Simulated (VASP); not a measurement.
# A metal, barrier and metal stack: ZrN/WSe2/ZrN

Wanted: work functions of both faces and the states inside the barrier.

Calculated with VASP 6.6.1; PBE, no spin polarisation; plane waves and PAW (Zr_sv, N, Se, W).

**1. The structure**

The cell holds 14 atoms: 4 Zr, 4 N, 4 Se and 2 W. Its edges and angles: a = 3.300 Å, b = 3.300 Å, c = 39.546 Å, α = 90.0°, β = 90.0°, γ = 120.0°. It derives from  (ZrN/WSe2/ZrN). Vacuum lies along c.

As a file:

```xyz
14
Lattice="3.3000 0.0000 0.0000 -1.6500 2.8579 0.0000 0.0000 0.0000 39.5463" Properties=species:S:1:pos:R:3
Zr    0.0000    1.9053    8.0000
Zr    0.0000    0.0000   10.6288
Zr    0.0000    0.0000   28.9175
Zr    1.6500    0.9526   31.5463
N     1.6500    0.9526    9.3144
N     0.0000    1.9053   11.9432
N     1.6500    0.9526   27.6032
N     0.0000    1.9053   30.2319
Se    1.6500    0.9526   14.8432
Se    1.6500    0.9526   18.2032
Se    0.0000    1.9053   21.3432
Se    0.0000    1.9053   24.7032
W     0.0000    1.9053   16.5232
W     0.0000    0.0000   23.0232
```

**2. Surface relaxation**

All atoms relax at the fixed cell.

Contents of INCAR:

```
SYSTEM = Zr2WSe2N2
PREC = Normal
ENCUT = 400
EDIFF = 1E-05
NELM = 120
ISMEAR = -1
SIGMA = 0.1
LREAL = Auto
ALGO = Fast
GGA = PE
NBANDS = 66
LORBIT = 11
LWAVE = .FALSE.
LCHARG = .FALSE.
KPAR = 4
IBRION = 2
NSW = 60
ISIF = 2
EDIFFG = -0.03
POTIM = 0.4
MAXMIX = 40
IDIPOL = 3
LDIPOL = .TRUE.
DIPOL = 0.5 0.5 0.5
```

Contents of POSCAR:

```
Zr2WSe2N2
1.0
    3.3000000000      0.0000000000      0.0000000000
   -1.6500000000      2.8578838325      0.0000000000
    0.0000000000      0.0000000000     39.5463160094
Zr N Se W
4 4 4 2
Direct
    0.3333333300      0.6666666700      0.2022944438
    0.0000000000      0.0000000000      0.2687676900
    0.0000000000      0.0000000000      0.7312323100
    0.6666666700      0.3333333300      0.7977055562
    0.6666666700      0.3333333300      0.2355310669
    0.3333333300      0.6666666700      0.3020043132
    0.6666666700      0.3333333300      0.6979956868
    0.3333333300      0.6666666700      0.7644689331
    0.6666666700      0.3333333300      0.3753360490
    0.6666666700      0.3333333300      0.4602997154
    0.3333333300      0.6666666700      0.5397002846
    0.3333333300      0.6666666700      0.6246639510
    0.3333333300      0.6666666700      0.4178178822
    0.0000000000      0.0000000000      0.5821821178
```

Contents of KPOINTS:

```
Automatic mesh
0
Gamma
9 9 1
0 0 0
```

PAW data sets: Zr_sv, N, Se and W (PBE family, release 64).

Run with:

```console
$ mpirun -np 4 vasp_std
```

What it wrote:

```text
[banner, memory and clock lines left out]
running    4 mpi-ranks, on    1 nodes
[...]
LDA part: xc-table for (Slater+PW92), standard interpolation
 POSCAR, INCAR and KPOINTS ok, starting setup
[...]
entering main loop
       N       E                     dE             d eps       ncg     rms          rms(c)
DAV:   1     0.785059496874E+03    0.78506E+03   -0.44517E+04  1784   0.116E+03
DAV:   2    -0.403849644714E+02   -0.82544E+03   -0.80094E+03  1900   0.342E+02
DAV:   3    -0.128281260535E+03   -0.87896E+02   -0.86513E+02  2320   0.961E+01
DAV:   4    -0.135318042736E+03   -0.70368E+01   -0.70087E+01  2704   0.239E+01
[...]
RMM:  28    -0.114800195359E+03   -0.13840E-02   -0.11634E-03  2356   0.835E-02    0.316E-01
RMM:  29    -0.114798646705E+03    0.15487E-02   -0.57161E-04  2292   0.640E-02    0.145E-01
RMM:  30    -0.114798138650E+03    0.50805E-03   -0.39351E-04  2238   0.460E-02    0.290E-02
WARNING in EDDRMM: call to ZHEGV failed, returncode =   8  4     13
RMM:  31    -0.114798149907E+03   -0.11257E-04   -0.15407E-04  1771   0.302E-02    0.210E-02
RMM:  32    -0.114798197581E+03   -0.47674E-04   -0.88433E-05  1570   0.228E-02    0.432E-02
RMM:  33    -0.114798183788E+03    0.13794E-04   -0.60152E-05  1477   0.190E-02    0.156E-02
RMM:  34    -0.114798187959E+03   -0.41711E-05   -0.38803E-05  1273   0.150E-02
   1 F= -.11479819E+03 E0= -.11459575E+03  d E =-.114798E+03
[...]
WARNING in EDDRMM: call to ZHEGV failed, returncode =   8  4     13
[... from here on, the cycles between the ionic steps are left out ...]
   2 F= -.11723801E+03 E0= -.11705905E+03  d E =-.243982E+01
[...]
WARNING in EDDRMM: call to ZHEGV failed, returncode =   8  4     30
[...]
WARNING in EDDRMM: call to ZHEGV failed, returncode =   6  3     24
   6 F= -.11786560E+03 E0= -.11775316E+03  d E =-.227395E+00
  11 F= -.11790143E+03 E0= -.11778921E+03  d E =-.782563E-02
  16 F= -.11790449E+03 E0= -.11779464E+03  d E =-.446697E-03
[...]
WARNING in EDDRMM: call to ZHEGV failed, returncode =   8  4     26
  21 F= -.11790827E+03 E0= -.11780108E+03  d E =-.356639E-02
[...]
WARNING in EDDRMM: call to ZHEGV failed, returncode =   6  3     17
  26 F= -.11791043E+03 E0= -.11780416E+03  d E =-.150292E-02
[...]
WARNING in EDDRMM: call to ZHEGV failed, returncode =   6  3     19
[...]
WARNING in EDDRMM: call to ZHEGV failed, returncode =   8  4     29
  31 F= -.11793283E+03 E0= -.11783085E+03  d E =-.238978E-01
  36 F= -.11794519E+03 E0= -.11783588E+03  d E =-.123634E-01
[...]
WARNING in EDDRMM: call to ZHEGV failed, returncode =   6  3     24
  41 F= -.11795036E+03 E0= -.11784027E+03  d E =-.200584E-02
  46 F= -.11795154E+03 E0= -.11784314E+03  d E =-.114632E-02
  51 F= -.11795343E+03 E0= -.11784468E+03  d E =-.923895E-03
  56 F= -.11795600E+03 E0= -.11784507E+03  d E =-.175841E-02
[...]
WARNING in EDDRMM: call to ZHEGV failed, returncode =   6  3     17
  59 F= -.11795851E+03 E0= -.11784607E+03  d E =-.426946E-02
  60 F= -.11795996E+03 E0= -.11784821E+03  d E =-.144752E-02
 trial-energy change:   -0.001448  1 .order   -0.001477   -0.001750   -0.001204
 step:   1.6044(harm=  1.6044)  dis= 0.03595  next Energy=  -117.961314 (dE=-0.280E-02)
```

It took 13 min on 4 MPI ranks of Intel Xeon 6975P-C (Granite Rapids), shared host; peak memory 1.3 GiB.

The logs omit lines about the potential files and the build; timing stands in the text.

Parts of OUTCAR (step 2):

```text
 dipolmoment           0.000000      0.000000      0.000119 electrons x Angstroem

 k-point     1 :       0.0000    0.0000    0.0000
  band No.  band energies     occupation
    ...
     48       1.5183      2.00000
     49       1.9220      1.99981
     50       1.9291      1.99980
     51       2.2721      1.99371
     52       2.5691      1.88401
     53       4.0332      0.00001
     54       4.0333      0.00001
     55       4.0341      0.00001
     56       4.0342      0.00001
     57       4.6352      0.00000
    ...

  Total        2.5138048      2.5138048     -1.7554499     -0.0000000      0.0000000      0.0000000
  in kB       10.7988522     10.7988522     -7.5410961     -0.0000000      0.0000000      0.0000000
  external PRESSURE =       4.6855361 kB  Pullay stress =       0.0000000 kB

 POSITION                                       TOTAL-FORCE (eV/Angst)
 -----------------------------------------------------------------------------------
     -0.00000      1.90526      7.66744        -0.000000      0.000000      0.080014
     -0.00000      0.00000     10.41924        -0.000000      0.000000      0.054844
     -0.00000      0.00000     29.10858        -0.000000      0.000000      0.016829
      1.65000      0.95263     31.86584        -0.000000      0.000000     -0.092505
      1.65000      0.95263      8.70524        -0.000000      0.000000     -0.062099
     -0.00000      1.90526     11.18133         0.000000      0.000000     -0.119247
      1.65000      0.95263     28.34532         0.000000     -0.000000      0.113134
     -0.00000      1.90526     30.82923        -0.000000      0.000000      0.017869
      1.65000      0.95263     14.49268        -0.000000      0.000000      0.028479
      1.65000      0.95263     17.86334        -0.000000      0.000000     -0.068965
     -0.00000      1.90526     21.70891        -0.000000     -0.000000     -0.042816
     -0.00000      1.90526     25.07154        -0.000000      0.000000     -0.006612
     -0.00000      1.90526     16.17618        -0.000000      0.000000      0.054190
     -0.00000      0.00000     23.38933        -0.000000     -0.000000      0.026886
 -----------------------------------------------------------------------------------
    total drift:                               -0.000001     -0.000006      0.007186

  FREE ENERGIE OF THE ION-ELECTRON SYSTEM (eV)
  ---------------------------------------------------
  free  energy   TOTEN  =      -117.9599589463 eV

  energy  without entropy=     -117.7364685669  energy(sigma->0) =     -117.84821376

 vacuum level on the upper side and lower side of the slab         7.163         7.187

[... 19 further parts left out ...]
[key lines of the parts left out:]
E-fermi :   2.8479
```

CONTCAR:

```
Zr2WSe2N2
   1.00000000000000
     3.2999999999999998    0.0000000000000000    0.0000000000000000
    -1.6499999999999999    2.8578838325000002    0.0000000000000000
     0.0000000000000000    0.0000000000000000   39.5463160094000017
  Zr              N               Se              W
     4     4     4     2
Direct
     0.3333333300000021    0.6666666699999979    0.1938849881043865
     0.0000000000000000    0.0000000000000000    0.2634694043417593
     0.0000000000000000    0.0000000000000000    0.7360630151548905
     0.6666666699999979    0.3333333300000021    0.8057852334725849
     0.6666666699999979    0.3333333300000021    0.2201278132257669
     0.3333333300000021    0.6666666699999979    0.2827401825255833
     0.6666666699999979    0.3333333300000021    0.7167625260672528
     0.3333333300000021    0.6666666699999979    0.7795726404092475
     0.6666666699999979    0.3333333300000021    0.3664736858779305
     0.6666666699999979    0.3333333300000021    0.4517069269000192
     0.3333333300000021    0.6666666699999979    0.5489489912696147
     0.3333333300000021    0.6666666699999979    0.6339792394816576
     0.3333333300000021    0.6666666699999979    0.4090440070031043
     0.0000000000000000    0.0000000000000000    0.5914413461662020
```

Relaxation path (22 of 60):

| step | energy less that of the first step (eV) | largest force (eV/Å) |
| --- | --- | --- |
| 1 | 0.0000 | 4.8972 |
| 4 | -2.8400 | 1.2851 |
| 7 | -3.0761 | 0.6319 |
| 9 | -3.1010 | 0.0951 |
| 12 | -3.1047 | 0.0675 |
| 15 | -3.1059 | 0.0502 |
| 18 | -3.1068 | 0.0897 |
| 21 | -3.1101 | 0.2427 |
| 23 | -3.1107 | 0.3939 |
| 26 | -3.1122 | 0.3642 |
| 29 | -3.1220 | 0.2413 |
| 32 | -3.1427 | 0.1969 |
| 35 | -3.1469 | 0.1857 |
| 38 | -3.1497 | 0.1055 |
| 40 | -3.1519 | 0.0579 |
| 43 | -3.1522 | 0.0861 |
| 46 | -3.1533 | 0.0690 |
| 49 | -3.1543 | 0.0771 |
| 52 | -3.1559 | 0.1068 |
| 54 | -3.1561 | 0.1258 |
| 57 | -3.1597 | 0.1010 |
| 60 | -3.1618 | 0.1192 |

The atoms that moved most (Å):

| atom | dx | dy | dz | length |
| --- | --- | --- | --- | --- |
| N6 | 0.000 | 0.000 | -0.762 | 0.762 |
| N7 | 0.000 | 0.000 | 0.742 | 0.742 |
| N5 | 0.000 | 0.000 | -0.609 | 0.609 |
| N8 | 0.000 | 0.000 | 0.597 | 0.597 |
| Se12 | 0.000 | 0.000 | 0.368 | 0.368 |
| W14 | 0.000 | 0.000 | 0.366 | 0.366 |
| Se11 | 0.000 | 0.000 | 0.366 | 0.366 |
| Se9 | 0.000 | 0.000 | -0.350 | 0.350 |

The relaxed structure:

```xyz
14
Lattice="3.3000 0.0000 0.0000 -1.6500 2.8579 0.0000 0.0000 0.0000 39.5463" Properties=species:S:1:pos:R:3
Zr    0.0000    1.9053    7.6674
Zr    0.0000    0.0000   10.4192
Zr    0.0000    0.0000   29.1086
Zr    1.6500    0.9526   31.8658
N     1.6500    0.9526    8.7052
N     0.0000    1.9053   11.1813
N     1.6500    0.9526   28.3453
N     0.0000    1.9053   30.8292
Se    1.6500    0.9526   14.4927
Se    1.6500    0.9526   17.8633
Se    0.0000    1.9053   21.7089
Se    0.0000    1.9053   25.0715
W     0.0000    1.9053   16.1762
W     0.0000    0.0000   23.3893
```

The run used up its steps with a largest force of 0.12 eV/Å at its last finished step, so it is continued.

(Part 1 of 3 ends here.)

[Lines on the potential files, build, host, timing and source positions are cut from VASP's logs without a mark.]

[Logs are printed without paths, hosts, clocks, repeated set-up lines and the standing remarks that a program may print on its own settings, such as how far it seeks lower states.]

[Hosts, paths, dates, database ids (printed as entryN), source tags and the programs' standing remarks are cut or masked in the printed files.]

[Runs that stopped without an error message from VASP are left out.]

[In band tables of VASP the shares of atoms and orbitals are scaled to a sum of 1 inside the atoms' spheres.]
